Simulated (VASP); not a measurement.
Method: PBE GGA, VASP's PBE PAW potentials (set 64) (plane waves; VASP).

VASP input:

**KPOINTS**
```
Automatic mesh
0
Gamma
1 1 1
0 0 0
```

**POSCAR**
```
Cd31Te32
1
   13.2498873591     0.0000000000     0.0000000000
    0.0000000000    13.2498873591     0.0000000000
    0.0000000000     0.0000000000    13.2498873591
Cd Te
31 32
Direct
  0.5000928984   0.0004791196   0.0001856354
  0.7492033721   0.2507832288   0.9990980832
  0.7490946020   0.9989458650   0.2512266232
  0.0001059440   0.0000676139   0.0001765538
  0.2510812485   0.2509835562   0.0013043125
  0.5000073707   0.4999020029   0.0003995567
  0.7490793543   0.7491337758   0.0010847317
  0.2511977645   0.0013876010   0.2512485300
  0.5059198805   0.2549152560   0.2548814073
  0.7454214735   0.4941607619   0.2548466396
  0.5001680730   0.0001871960   0.5000753525
  0.7452363651   0.2550470468   0.4940266200
  0.7487115788   0.0012941439   0.7489127683
  0.0000359634   0.4998747596   0.0001730036
  0.2509304257   0.7493981699   0.9991264084
  0.0012977613   0.2510114051   0.2511772288
  0.2548516460   0.5061750217   0.2548974252
  0.4944115092   0.7454934411   0.2546429880
  0.9999277591   0.0001476889   0.4999908707
  0.2546885016   0.2549057158   0.5059982396
  0.7453685373   0.7451099223   0.5061888741
  0.2510122679   0.9989379167   0.7491453691
  0.4938733582   0.2550192118   0.7450936015
  0.7453197480   0.5055121575   0.7455696383
  0.9988491746   0.7492432378   0.2511035326
  0.0001178393   0.5000201524   0.4999885762
  0.2546745566   0.7454763377   0.4942223672
  0.9990401193   0.2508968465   0.7491229266
  0.2546258121   0.4942653737   0.7454087520
  0.5056887294   0.7452979987   0.7457050592
  0.0010466812   0.7491559577   0.7491285757
  0.6253006573   0.1253705102   0.1256182471
  0.8748248212   0.3746997079   0.1254385576
  0.8747575078   0.1253916213   0.3748679284
  0.1251648709   0.1251600241   0.1251997482
  0.3751739125   0.3753608862   0.1270250213
  0.6248373450   0.6247575852   0.1268612928
  0.8748732814   0.8749909871   0.1251984773
  0.3754670088   0.1268897904   0.3756830431
  0.6155478084   0.3844015806   0.3840578321
  0.8733611476   0.6247325558   0.3754798206
  0.6245712605   0.1270161226   0.6246078672
  0.8734596508   0.3753752928   0.6246978246
  0.8748388277   0.1250676655   0.8749617626
  0.1251907898   0.6253732982   0.1253515210
  0.3749317541   0.8749897516   0.1253591707
  0.1269002497   0.3754635242   0.3753598625
  0.3839743718   0.6162977718   0.3839040704
  0.6247296459   0.8733865854   0.3756687765
  0.1253397975   0.1252914295   0.6252048376
  0.3841369772   0.3844826103   0.6155520937
  0.6161150898   0.6160518618   0.6162667798
  0.8746934696   0.8748754198   0.6252731034
  0.3748235134   0.1253834124   0.8747983966
  0.6245152779   0.3751385791   0.8736091574
  0.8747678129   0.6251107199   0.8748082293
  0.1252517814   0.8749097122   0.3748642590
  0.1266775365   0.6247762452   0.6246898826
  0.3755677557   0.8734925664   0.6246805197
  0.1253366622   0.3747282072   0.8748717132
  0.3752374117   0.6245359989   0.8736922688
  0.6251199452   0.8748736443   0.8748545789
  0.1251347422   0.8749628496   0.8749741047
```

INCAR:
```
ALGO  =  Fast
EDIFF  =  1E-6
ENCUT  =  400
GGA  =  PE
ISMEAR  =  0
ISPIN  =  2
ISYM  =  0
LASPH  =  .TRUE.
LCHARG  =  .FALSE.
LHYPERFINE  =  .TRUE.
LMAXMIX  =  4
LORBIT  =  11
LREAL  =  Auto
LWAVE  =  .TRUE.
MAGMOM  =  63*0.0476
NELECT  =  565.0
NELM  =  100
NELMIN  =  4
NUPDOWN  =  3
PREC  =  Normal
SIGMA  =  0.05
SYSTEM  =  Cd31Te32
```

POTCAR, in this order: Cd Te (PBE.64 set). Program: vasp_gam. Read from the step before: WAVECAR.

The run wrote:

OUTCAR:
```
 ion  position               nearest neighbor table
   1  0.500  0.000  0.000-  32 2.87  54 2.87  46 2.87  62 2.88
   2  0.749  0.251  0.999-  55 2.87  44 2.87  32 2.88  33 2.88
   3  0.749  0.999  0.251-  49 2.86  34 2.87  38 2.87  32 2.88
   4  0.000  0.000  0.000-  35 2.87  38 2.87  63 2.87  44 2.87
   5  0.251  0.251  0.001-  36 2.86  35 2.87  54 2.88  60 2.88
   6  0.500  0.500  0.000-  36 2.88  55 2.88  61 2.88  37 2.88
   7  0.749  0.749  0.001-  37 2.86  38 2.87  62 2.88  56 2.88
   8  0.251  0.001  0.251-  39 2.86  35 2.88  46 2.88  57 2.88
   9  0.506  0.255  0.255-  40 2.83  32 2.90  36 2.90  39 2.90
  10  0.745  0.494  0.255-  40 2.83  33 2.90  41 2.90  37 2.90
  11  0.500  0.000  0.500-  42 2.87  49 2.87  39 2.87  59 2.88
  12  0.745  0.255  0.494-  40 2.83  34 2.90  43 2.90  42 2.90
  13  0.749  0.001  0.749-  42 2.86  44 2.88  62 2.88  53 2.88
  14  0.000  0.500  0.000-  33 2.87  60 2.87  45 2.88  56 2.88
  15  0.251  0.749  0.999-  61 2.87  63 2.87  46 2.88  45 2.88
  16  0.001  0.251  0.251-  47 2.86  35 2.87  34 2.88  33 2.88
  17  0.255  0.506  0.255-  48 2.82  45 2.90  36 2.90  47 2.90
  18  0.494  0.745  0.255-  48 2.83  46 2.90  37 2.90  49 2.90
  19  1.000  0.000  0.500-  34 2.87  57 2.87  50 2.87  53 2.87
  20  0.255  0.255  0.506-  51 2.83  50 2.90  47 2.90  39 2.90
  21  0.745  0.745  0.506-  52 2.83  53 2.90  41 2.90  49 2.90
  22  0.251  0.999  0.749-  59 2.86  63 2.87  54 2.88  50 2.88
  23  0.494  0.255  0.745-  51 2.83  54 2.90  42 2.90  55 2.90
  24  0.745  0.506  0.746-  52 2.83  56 2.90  43 2.90  55 2.90
...
```

File OSZICAR:
```
       N       E                     dE             d eps       ncg     rms          rms(c)
DAV:   1    -0.146429477322E+03   -0.14643E+03   -0.30284E-05  1528   0.115E-02    0.927E-03
RMM:   2    -0.146429475605E+03    0.17162E-05   -0.63007E-06  1192   0.455E-03    0.401E-03
RMM:   3    -0.146429475189E+03    0.41652E-06   -0.18252E-06   982   0.185E-03    0.300E-03
RMM:   4    -0.146429475141E+03    0.47854E-07   -0.32200E-07   815   0.829E-04
   1 F= -.14642948E+03 E0= -.14641019E+03  d E =-.385635E-01  mag=     3.0000
```

### OUTCAR
```
------------------------ aborting loop because EDIFF is reached ----------------------------------------
  FORCE on cell =-STRESS in cart. coord.  units (eV):
  Direction    XX          YY          ZZ          XY          YZ          ZX
  --------------------------------------------------------------------------------------
  Total        2.9403315      2.9336694      2.9470105      0.0675897      0.0395927      0.0399072
  in kB        2.0252112      2.0206225      2.0298115      0.0465537      0.0272703      0.0274869
  external PRESSURE =       2.0252151 kB  Pullay stress =       0.0000000 kB
  volume of cell :     2326.14
      direct lattice vectors                 reciprocal lattice vectors
    13.249887359  0.000000000  0.000000000     0.075472340  0.000000000  0.000000000
     0.000000000 13.249887359  0.000000000     0.000000000  0.075472340  0.000000000
     0.000000000  0.000000000 13.249887359     0.000000000  0.000000000  0.075472340
 POSITION                                       TOTAL-FORCE (eV/Angst)
 -----------------------------------------------------------------------------------
      6.62617      0.00635      0.00246         0.001768     -0.001711      0.000198
      9.92686      3.32285     13.23794        -0.004621      0.004755      0.010725
      9.92542     13.23592      3.32872        -0.000821      0.005144      0.000562
      0.00140      0.00090      0.00234        -0.003373     -0.000664     -0.002488
      3.32680      3.32550      0.01728        -0.002019     -0.000858     -0.011119
      6.62504      6.62365      0.00529         0.001497     -0.002300      0.002522
      9.92522      9.92594      0.01437         0.003098      0.002327     -0.011814
      3.32834      0.01839      3.32901        -0.001291     -0.009830     -0.003917
      6.70338      3.37760      3.37715        -0.015040     -0.001841      0.001330
      9.87675      6.54757      3.37669        -0.007662      0.005439      0.010808
      6.62717      0.00248      6.62594        -0.000940     -0.000749     -0.001830
      9.87430      3.37934      6.54580        -0.010313      0.010758      0.007869
      9.92034      0.01715      9.92301         0.008373     -0.010406      0.003288
      0.00048      6.62328      0.00229         0.001095      0.002419      0.000840
      3.32480      9.92944     13.23831         0.002314     -0.006188      0.011807
      0.01720      3.32587      3.32807        -0.009861      0.000598     -0.001076
      3.37676      6.70676      3.37736        -0.005951     -0.009047     -0.005471
      6.55090      9.87770      3.37399         0.001697     -0.000983      0.009363
     13.24893      0.00196      6.62482         0.001558     -0.000262      0.003925
      3.37459      3.37747      6.70442         0.008336      0.005208     -0.006041
      9.87605      9.87262      6.70695        -0.005334      0.004092     -0.012874
      3.32588     13.23581      9.92609         0.001799      0.008632     -0.001240
      6.54377      3.37898      9.87241         0.009735      0.007856     -0.003193
      9.87540      6.69798      9.87871        -0.011702     -0.002208     -0.007459
     13.23464      9.92739      3.32709         0.013713     -0.003791     -0.003505
      0.00156      6.62521      6.62479         0.004971      0.001519      0.000890
      3.37441      9.87748      6.54839         0.005959     -0.001641      0.011393
     13.23717      3.32435      9.92579         0.008056     -0.003163      0.004284
      3.37376      6.54896      9.87658         0.010836      0.002414     -0.009336
      6.70032      9.87511      9.88051        -0.006091     -0.010379     -0.012149
      0.01387      9.92623      9.92587        -0.014499     -0.000399      0.002435
      8.28516      1.66115      1.66443        -0.007142      0.015104      0.011484
     11.59133      4.96473      1.66205        -0.011267      0.016618      0.008034
     11.59044      1.66142      4.96696        -0.010264      0.010516      0.014055
      1.65842      1.65836      1.65888        -0.003717     -0.008202     -0.002571
      4.97101      4.97349      1.68307         0.009634      0.003373     -0.001879
      8.27902      8.27797      1.68090        -0.004748     -0.004925     -0.002174
     11.59197     11.59353      1.65887         0.004115      0.003148     -0.008368
      4.97490      1.68128      4.97776         0.002017     -0.000517     -0.007485
      8.15594      5.09328      5.08872         0.015997      0.007658      0.014851
     11.57194      8.27764      4.97507        -0.000303     -0.009605      0.002674
      8.27550      1.68295      8.27598         0.000435      0.002976     -0.002372
     11.57324      4.97368      8.27718        -0.004306      0.001276     -0.006799
     11.59152      1.65713     11.59314         0.011194     -0.007531     -0.001582
      1.65876      8.28613      1.66089         0.009854     -0.018415      0.008009
      4.96780     11.59352      1.66099         0.011332     -0.009104      0.009475
      1.68141      4.97485      4.97348        -0.004311      0.003771      0.006470
      5.08762      8.16588      5.08669         0.010326      0.004009      0.011423
      8.27760     11.57227      4.97757        -0.001568     -0.007359     -0.004733
      1.66074      1.66010      8.28389         0.006473      0.007071     -0.011502
      5.08977      5.09435      8.15600        -0.000850      0.008056      0.012095
      8.16346      8.16262      8.16547        -0.010749     -0.007594      0.011546
     11.58959     11.59200      8.28480        -0.006753     -0.007868     -0.011770
      4.96637      1.66132     11.59098         0.011744      0.011113     -0.013248
      8.27476      4.97054     11.57522        -0.002348      0.009343     -0.004791
     11.59057      8.28265     11.59111        -0.005683     -0.009236     -0.005386
      1.65957     11.59246      4.96691         0.008734     -0.009017      0.011494
      1.67846      8.27821      8.27707         0.001598     -0.005394     -0.002833
      4.97623     11.57368      8.27695        -0.006755     -0.009860      0.000054
      1.66070      4.96511     11.59195         0.006469      0.016589     -0.011302
      4.97185      8.27503     11.57632         0.005160      0.000185     -0.006145
      8.28277     11.59198     11.59172        -0.010882     -0.006159     -0.006175
      1.65802     11.59316     11.59331        -0.008724      0.005241      0.000725
 -----------------------------------------------------------------------------------
    total drift:                                0.007778      0.021773     -0.002831
  FREE ENERGIE OF THE ION-ELECTRON SYSTEM (eV)
  ---------------------------------------------------
  free  energy   TOTEN  =      -146.4294751410 eV

  energy  without entropy=     -146.3909116865  energy(sigma->0) =     -146.41019341

 total charge

# of ion       s       p       d       tot
------------------------------------------
    1        0.464   0.281   9.528  10.273
    2        0.464   0.282   9.528  10.275
    3        0.464   0.282   9.528  10.275
    4        0.465   0.282   9.528  10.276
    5        0.464   0.282   9.528  10.275
    6        0.463   0.281   9.529  10.273
    7        0.464   0.282   9.528  10.274
    8        0.464   0.282   9.528  10.274
    9        0.465   0.279   9.527  10.271
   10        0.465   0.278   9.527  10.270
   11        0.464   0.282   9.528  10.275
   12        0.465   0.278   9.527  10.270
   13        0.464   0.282   9.528  10.274
   14        0.464   0.281   9.528  10.273
   15        0.464   0.282   9.528  10.274
   16        0.464   0.282   9.528  10.275
   17        0.465   0.279   9.527  10.271
   18        0.465   0.279   9.527  10.271
   19        0.464   0.281   9.528  10.273
   20        0.465   0.279   9.527  10.271
   21        0.465   0.279   9.527  10.271
...
```
(Selected blocks of OUTCAR.)

File OUTCAR:
```
 val. band max:        2.3567024107   @ k =   0.0000   0.0000   0.0000

 cond. band min:       1.7893271270   @ k =   0.0000   0.0000   0.0000


 Fermi energy:         2.6229542006

 spin component 1

 k-point     1 :       0.0000    0.0000    0.0000
  band No.  band energies     occupation
      1      -9.1203      1.00000
      2      -8.9117      1.00000
      3      -8.9103      1.00000
      4      -8.9093      1.00000
      5      -8.9056      1.00000
      6      -8.9045      1.00000
      7      -8.8879      1.00000
      8      -8.8392      1.00000
      9      -8.8380      1.00000
     10      -8.8370      1.00000
     11      -8.7983      1.00000
     12      -8.7974      1.00000
     13      -8.7970      1.00000
     14      -8.7959      1.00000
     15      -8.7789      1.00000
     16      -8.7781      1.00000
     17      -8.7771      1.00000
     18      -8.7536      1.00000
     19      -8.7530      1.00000
     20      -8.7131      1.00000
     21      -8.7118      1.00000
     22      -8.7117      1.00000
     23      -8.6680      1.00000
     24      -8.6677      1.00000
     25      -8.6674      1.00000
     26      -8.6487      1.00000
     27      -8.6480      1.00000
     28      -8.6464      1.00000
     29      -8.5376      1.00000
     30      -8.4214      1.00000
     31      -8.4185      1.00000
     32      -8.4163      1.00000
     33      -6.4253      1.00000
     34      -6.4250      1.00000
     35      -6.4249      1.00000
     36      -6.4069      1.00000
     37      -6.4065      1.00000
     38      -6.4064      1.00000
     39      -6.3907      1.00000
     40      -6.3904      1.00000
     41      -6.3902      1.00000
     42      -6.3866      1.00000
     43      -6.3865      1.00000
     44      -6.3842      1.00000
     45      -6.3841      1.00000
     46      -6.3839      1.00000
     47      -6.3761      1.00000
     48      -6.3757      1.00000
     49      -6.3756      1.00000
...
```

The cell is charged, with a uniform compensating background.  The supercell is sampled at Γ alone, which is coarse: total energies, pressure and levels can be off, energies of defects by several tenths of an eV. Unless said otherwise, spin-orbit coupling is left out, though it shifts the bands of the heavy elements here.

The cell is a supercell with a defect, built from CdTe (zinc blende): vac_Cd, charge -1. The total moment is held at 3 μB (NUPDOWN = 3), which forces a high-spin state and not the ground state: the highest filled spin-up level (2.36 eV) lies above a spin-down level that is not full (1.79 eV), so the printed band edges don't give a gap. The smearing also leaves spin-down levels near there partly filled, as the gap between the free energy and the energy without entropy shows, so this isn't a state with whole occupations.
